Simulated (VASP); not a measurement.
All values below come from PBEsol GGA, VASP's PBE PAW potentials (set 64) (plane waves; VASP).

The input files of a VASP run:

**INCAR**
```
SYSTEM  =  ZrO2
PREC  =  Accurate; ENCUT  =  400; LREAL  =  .False.
LASPH  =  .True.; NBANDS  =  56
EDIFF  =  1E-6; NELM  =  100; ALGO  =  Normal
LMAXMIX  =  4
ISMEAR  =  0; SIGMA  =  0.01
GGA  =  PS
ISIF  =  2
LWAVE  =  .False.; LCHARG  =  .False.
```

POSCAR:
```
ZrO2
1
    5.3954080000     0.0000000000     0.0000000000
    0.0000000000     5.1822530000     0.0000000000
    0.0000000000     0.0000000000     5.2092540000
Zr O
4 8
Direct
  0.0302700000   0.7335400000   0.7490600000
  0.9697300000   0.2664600000   0.2490600000
  0.4697300000   0.7335400000   0.2490600000
  0.5302700000   0.2664600000   0.7490600000
  0.2298800000   0.4633000000   0.5008400000
  0.7701200000   0.5367000000   0.0008400000
  0.2701200000   0.4633000000   0.0008400000
  0.7298800000   0.5367000000   0.5008400000
  0.3650300000   0.9326400000   0.6061100000
  0.6349700000   0.0673600000   0.1061100000
  0.1349700000   0.9326400000   0.1061100000
  0.8650300000   0.0673600000   0.6061100000
```

File KPOINTS:
```
Automatic mesh
0
Gamma
3 4 4
0.5 0.5 0.5
```

POTCAR, in this order: Zr_sv O (PBE.64 set). Program: vasp_std.

The run wrote:

### OUTCAR
```
 ion  position               nearest neighbor table
   1  0.030  0.734  0.749-  12 2.08   6 2.18   5 2.19  11 2.20   9 2.21   8 2.31   7 2.31   3 3.52
                             3 3.52   2 3.57   2 3.57   4 3.62   4 3.62   2 3.81   2 3.81   4 3.86
   2  0.970  0.266  0.249-  11 2.08   5 2.18   6 2.19  12 2.20  10 2.21   7 2.31   8 2.31   4 3.52
                             4 3.52   1 3.57   1 3.57   3 3.62   3 3.62   1 3.81   1 3.81   3 3.86
   3  0.470  0.734  0.249-  10 2.08   8 2.18   7 2.19   9 2.20  11 2.21   6 2.31   5 2.31   1 3.52
                             1 3.52   4 3.57   4 3.57   2 3.62   2 3.62   4 3.81   4 3.81   2 3.86
   4  0.530  0.266  0.749-   9 2.08   7 2.18   8 2.19  10 2.20  12 2.21   5 2.31   6 2.31   2 3.52
                             2 3.52   3 3.57   3 3.57   1 3.62   1 3.62   3 3.81   3 3.81   1 3.86
   5  0.230  0.463  0.501-   2 2.18   1 2.19   4 2.31   3 2.31
   6  0.770  0.537  0.001-   1 2.18   2 2.19   3 2.31   4 2.31
   7  0.270  0.463  0.001-   4 2.18   3 2.19   2 2.31   1 2.31
   8  0.730  0.537  0.501-   3 2.18   4 2.19   1 2.31   2 2.31
   9  0.365  0.933  0.606-   4 2.08   3 2.20   1 2.21
  10  0.635  0.067  0.106-   3 2.08   4 2.20   2 2.21
  11  0.135  0.933  0.106-   2 2.08   1 2.20   3 2.21
  12  0.865  0.067  0.606-   1 2.08   2 2.20   4 2.21
  LATTYP: Found a simple orthorhombic cell.
 ALAT       =     5.1822530000
 B/A-ratio  =     1.0052102821
 C/A-ratio  =     1.0411317240
 Subroutine PRICEL returns:
 Original cell was already a primitive cell.
 Subroutine GETGRP returns: Found  4 space group operations
The static configuration has the point symmetry C_1 .
 The point group associated with its full space group is C_2v.
The dynamic configuration has the point symmetry C_1 .
 Subroutine INISYM returns: Found  4 space group operations
 Subroutine IBZKPT returns following result:
 Found      8 irreducible k-points:

 Following reciprocal coordinates:
            Coordinates               Weight
  0.166667  0.125000  0.125000      8.000000
  0.500000  0.125000  0.125000      4.000000
  0.166667  0.375000  0.125000      8.000000
  0.500000  0.375000  0.125000      4.000000
  0.166667  0.125000  0.375000      8.000000
  0.500000  0.125000  0.375000      4.000000
  0.166667  0.375000  0.375000      8.000000
...
```

### OSZICAR
```
       N       E                     dE             d eps       ncg     rms          rms(c)
DAV:   1     0.812517879362E+03    0.81252E+03   -0.47388E+04   896   0.143E+03
DAV:   2    -0.715203463324E+02   -0.88404E+03   -0.85707E+03  1128   0.433E+02
DAV:   3    -0.137215317047E+03   -0.65695E+02   -0.65425E+02  1160   0.112E+02
DAV:   4    -0.142074463143E+03   -0.48591E+01   -0.48558E+01  1392   0.249E+01
DAV:   5    -0.142292355679E+03   -0.21789E+00   -0.21787E+00  1152   0.411E+00    0.465E+01
DAV:   6    -0.119874740025E+03    0.22418E+02   -0.12845E+02  1096   0.492E+01    0.206E+01
DAV:   7    -0.119750746332E+03    0.12399E+00   -0.10313E+01  1216   0.130E+01    0.107E+01
DAV:   8    -0.119629337294E+03    0.12141E+00   -0.85467E-01  1112   0.433E+00    0.144E+00
DAV:   9    -0.119634577663E+03   -0.52404E-02   -0.95974E-02  1160   0.117E+00    0.664E-01
DAV:  10    -0.119635390886E+03   -0.81322E-03   -0.23333E-02  1104   0.803E-01    0.216E-01
DAV:  11    -0.119635500263E+03   -0.10938E-03   -0.21763E-03  1120   0.226E-01    0.556E-02
DAV:  12    -0.119635511181E+03   -0.10918E-04   -0.31326E-04  1136   0.799E-02    0.609E-02
DAV:  13    -0.119635500693E+03    0.10488E-04   -0.15250E-04  1080   0.568E-02    0.153E-02
DAV:  14    -0.119635500871E+03   -0.17761E-06   -0.28446E-05  1088   0.245E-02    0.101E-02
DAV:  15    -0.119635500663E+03    0.20792E-06   -0.13908E-06   640   0.725E-03
   1 F= -.11963550E+03 E0= -.11963550E+03  d E =-.189865E-38
```

OUTCAR:
```
------------------------ aborting loop because EDIFF is reached ----------------------------------------
  FORCE on cell =-STRESS in cart. coord.  units (eV):
  Direction    XX          YY          ZZ          XY          YZ          ZX
  --------------------------------------------------------------------------------------
  Total      -19.1942614    -20.1959380    -19.1647247      0.0000000      0.0000000      0.0000000
  in kB     -211.1366134   -222.1550418   -210.8117096      0.0000000      0.0000000      0.0000000
  external PRESSURE =    -214.7011216 kB  Pullay stress =       0.0000000 kB
  volume of cell :      145.65
      direct lattice vectors                 reciprocal lattice vectors
     5.395408000  0.000000000  0.000000000     0.185342795  0.000000000  0.000000000
     0.000000000  5.182253000  0.000000000     0.000000000  0.192966264  0.000000000
     0.000000000  0.000000000  5.209254000     0.000000000  0.000000000  0.191966067
 POSITION                                       TOTAL-FORCE (eV/Angst)
 -----------------------------------------------------------------------------------
      0.16332      3.80139      3.90204         0.146604      0.144486      0.027828
      5.23209      1.38086      1.29742        -0.146604     -0.144486      0.027828
      2.53438      3.80139      1.29742        -0.146604      0.144486      0.027828
      2.86102      1.38086      3.90204         0.146604     -0.144486      0.027828
      1.24030      2.40094      2.60900        -0.158781      0.169871     -0.004078
      4.15511      2.78132      0.00438         0.158781     -0.169871     -0.004078
      1.45741      2.40094      0.00438         0.158781      0.169871     -0.004078
      3.93800      2.78132      2.60900        -0.158781     -0.169871     -0.004078
      1.96949      4.83318      3.15738         0.012888      0.111143     -0.023750
      3.42592      0.34908      0.55275        -0.012888     -0.111143     -0.023750
      0.72822      4.83318      0.55275        -0.012888      0.111143     -0.023750
      4.66719      0.34908      3.15738         0.012888     -0.111143     -0.023750
 -----------------------------------------------------------------------------------
    total drift:                                0.000000      0.000000      0.001008
  FREE ENERGIE OF THE ION-ELECTRON SYSTEM (eV)
  ---------------------------------------------------
  free  energy   TOTEN  =      -119.6355006626 eV

  energy  without entropy=     -119.6355006626  energy(sigma->0) =     -119.63550066
```
(Selected blocks of OUTCAR.)

At this cut-off the stress carries a Pulay error, which pulls relaxed volumes low.

The structure comes from a computed database's ZrO2 entry; how it stands against other phases isn't given here. The cell was not relaxed at this level. The run is one of a series of settings (NBANDS = 56 against the base run), some of them coarse on purpose.
